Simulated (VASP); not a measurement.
Output of a VASP run:

**OSZICAR**
```
...
DAV:   3    -0.937403437000E+02    0.49805E-03   -0.68792E-03  2800   0.276E-01    0.273E-01
DAV:   4    -0.937400511461E+02    0.29255E-03   -0.14682E-03  2176   0.163E-01    0.697E-02
DAV:   5    -0.937400637605E+02   -0.12614E-04   -0.35424E-04  2104   0.678E-02    0.340E-02
DAV:   6    -0.937400562281E+02    0.75323E-05   -0.35990E-05  1720   0.243E-02
   8 F= -.93740056E+02 E0= -.93740056E+02  d E =-.120634E-01
       N       E                     dE             d eps       ncg     rms          rms(c)
DAV:   1    -0.937287392765E+02    0.11324E-01   -0.89950E+00  1984   0.113E+01    0.967E-01
DAV:   2    -0.937463307390E+02   -0.17591E-01   -0.20454E-01  2032   0.163E+00    0.571E-01
DAV:   3    -0.937455749079E+02    0.75583E-03   -0.10199E-02  2808   0.338E-01    0.330E-01
DAV:   4    -0.937451349490E+02    0.43996E-03   -0.22614E-03  2280   0.202E-01    0.908E-02
DAV:   5    -0.937451492445E+02   -0.14296E-04   -0.55495E-04  2088   0.851E-02    0.423E-02
DAV:   6    -0.937451393251E+02    0.99194E-05   -0.56511E-05  1984   0.296E-02
   9 F= -.93745139E+02 E0= -.93745139E+02  d E =-.171465E-01
       N       E                     dE             d eps       ncg     rms          rms(c)
DAV:   1    -0.937451888183E+02   -0.39574E-04   -0.16961E+00  1984   0.479E+00    0.343E-01
DAV:   2    -0.937480751847E+02   -0.28864E-02   -0.35774E-02  2044   0.661E-01    0.204E-01
DAV:   3    -0.937480776250E+02   -0.24403E-05   -0.19968E-03  2672   0.123E-01    0.122E-01
DAV:   4    -0.937480203505E+02    0.57275E-04   -0.24125E-04  2148   0.668E-02    0.467E-02
DAV:   5    -0.937480242391E+02   -0.38887E-05   -0.94726E-05  2172   0.386E-02
  10 F= -.93748024E+02 E0= -.93748024E+02  d E =-.288491E-02
       N       E                     dE             d eps       ncg     rms          rms(c)
DAV:   1    -0.937478632221E+02    0.15713E-03   -0.44653E-01  2024   0.246E+00    0.178E-01
DAV:   2    -0.937486186100E+02   -0.75539E-03   -0.93642E-03  2072   0.338E-01    0.104E-01
DAV:   3    -0.937486248848E+02   -0.62747E-05   -0.53111E-04  2612   0.619E-02    0.621E-02
DAV:   4    -0.937486132013E+02    0.11683E-04   -0.60215E-05  1864   0.337E-02    0.233E-02
DAV:   5    -0.937486163413E+02   -0.31400E-05   -0.21929E-05  1556   0.196E-02
  11 F= -.93748616E+02 E0= -.93748616E+02  d E =-.347702E-02
       N       E                     dE             d eps       ncg     rms          rms(c)
DAV:   1    -0.937485471544E+02    0.66047E-04   -0.80106E-02  2024   0.104E+00    0.757E-02
DAV:   2    -0.937486836640E+02   -0.13651E-03   -0.16835E-03  2056   0.143E-01    0.441E-02
DAV:   3    -0.937486857879E+02   -0.21239E-05   -0.96173E-05  2312   0.264E-02    0.264E-02
DAV:   4    -0.937486849381E+02    0.84986E-06   -0.96031E-06  1240   0.144E-02
  12 F= -.93748685E+02 E0= -.93748685E+02  d E =-.354561E-02
       N       E                     dE             d eps       ncg     rms          rms(c)
DAV:   1    -0.937481384101E+02    0.54738E-03   -0.75209E-01  2008   0.325E+00    0.305E-01
DAV:   2    -0.937493972930E+02   -0.12589E-02   -0.16518E-02  2068   0.475E-01    0.201E-01
DAV:   3    -0.937493686118E+02    0.28681E-04   -0.10430E-03  2456   0.102E-01    0.114E-01
DAV:   4    -0.937493286858E+02    0.39926E-04   -0.15420E-04  1912   0.722E-02    0.297E-02
DAV:   5    -0.937493298208E+02   -0.11350E-05   -0.76149E-05  2116   0.372E-02
  13 F= -.93749330E+02 E0= -.93749330E+02  d E =-.644883E-03
```

### OUTCAR
```
------------------------ aborting loop because EDIFF is reached ----------------------------------------
  FORCE on cell =-STRESS in cart. coord.  units (eV):
  Direction    XX          YY          ZZ          XY          YZ          ZX
  --------------------------------------------------------------------------------------
  Total        3.2784286     -8.6517293     -1.8813728      0.0000000      0.0000000      0.0000000
  in kB        9.1838107    -24.2359539     -5.2702602      0.0000000      0.0000000      0.0000000
  external PRESSURE =      -6.7741345 kB  Pullay stress =       0.0000000 kB
  volume of cell :      571.94
      direct lattice vectors                 reciprocal lattice vectors
     3.680609952  0.000000000  0.000000000     0.271694098  0.000000000  0.000000000
     0.000000000  5.205168499  0.000000000     0.000000000  0.192116739  0.000000000
     0.000000000  0.000000000 29.853743584     0.000000000  0.000000000  0.033496637
 POSITION                                       TOTAL-FORCE (eV/Angst)
 -----------------------------------------------------------------------------------
      0.00000      0.00000      8.56091         0.000000      0.000000     -0.003388
      1.84030      2.60258     10.23662         0.000000      0.000000      0.003233
      0.00000      0.00000     12.17584         0.000000      0.000000      0.024667
      1.84030      2.60258     13.98962         0.000000      0.000000      0.002673
      0.00000      0.00000     15.86412         0.000000      0.000000     -0.002673
      1.84030      2.60258     17.67791         0.000000      0.000000     -0.024667
      0.00000      0.00000     19.61712         0.000000      0.000000     -0.003233
      1.84030      2.60258     21.29284         0.000000      0.000000      0.003388
      1.84030      0.00000     10.15671         0.000000      0.000000      0.015700
      0.00000      2.60258      8.67099         0.000000      0.000000      0.015653
      1.84030      0.00000     13.93559         0.000000      0.000000      0.002755
      0.00000      2.60258     12.23965         0.000000      0.000000      0.001969
      1.84030      0.00000     17.61409         0.000000      0.000000     -0.001969
      0.00000      2.60258     15.91816         0.000000      0.000000     -0.002755
      1.84030      0.00000     21.18275         0.000000      0.000000     -0.015653
      0.00000      2.60258     19.69703         0.000000      0.000000     -0.015700
 -----------------------------------------------------------------------------------
    total drift:                                0.000000      0.000000      0.000000
  FREE ENERGIE OF THE ION-ELECTRON SYSTEM (eV)
  ---------------------------------------------------
  free  energy   TOTEN  =       -93.7493298208 eV

  energy  without entropy=      -93.7493298208  energy(sigma->0) =      -93.74932982

 reached required accuracy - stopping structural energy minimisation
```
(Selected blocks of OUTCAR.)

File POSCAR:
```
SrO(110) slab
1
    3.6806099520     0.0000000000    -0.0000000000
    0.0000000000     5.2051684990     0.0000000000
   -0.0000000000    -0.0000000000    29.8537435842
Sr O
8 8
Direct
  0.0000000000   0.0000000000   0.2842460000
  0.5000000000   0.5000000000   0.3458900000
  0.0000000000   0.0000000000   0.4075340000
  0.5000000000   0.5000000000   0.4691780000
  0.0000000000   0.0000000000   0.5308220000
  0.5000000000   0.5000000000   0.5924660000
  0.0000000000   0.0000000000   0.6541100000
  0.5000000000   0.5000000000   0.7157540000
  0.5000000000   0.0000000000   0.3458900000
  0.0000000000   0.5000000000   0.2842460000
  0.5000000000   0.0000000000   0.4691780000
  0.0000000000   0.5000000000   0.4075340000
  0.5000000000   0.0000000000   0.5924660000
  0.0000000000   0.5000000000   0.5308220000
  0.5000000000   0.0000000000   0.7157540000
  0.0000000000   0.5000000000   0.6541100000
```

Q: Write an INCAR and KPOINTS that could have produced this output.

A: Several could match; the one computed here: the input of the run itself, PBE GGA, plane waves, VASP's PBE PAW potentials (set 64).

**KPOINTS**
```
Automatic mesh
0
Gamma
6 4 1
0 0 0
```

### INCAR
```
SYSTEM = SrO(110) slab
PREC = Normal
ENCUT = 450
EDIFF = 1E-5
NELM = 100
ALGO = Normal
LREAL = .FALSE.
LASPH = .TRUE.
ISMEAR = 0
SIGMA = 0.05
GGA = PE
LMAXMIX = 4
LWAVE = .TRUE.
LCHARG = .FALSE.
NELMIN = 4
LDIPOL = .TRUE.
IDIPOL = 3
DIPOL = 0.5 0.5 0.5
IBRION = 2
ISIF = 2
NSW = 50
EDIFFG = -0.03
```

POTCAR, in this order: Sr_sv O (PBE.64 set). Program: vasp_std.

At this cut-off the stress carries a Pulay error, which pulls relaxed volumes low.

The cell is a thin slab with vacuum, built from SrO (rock salt): (110) face.
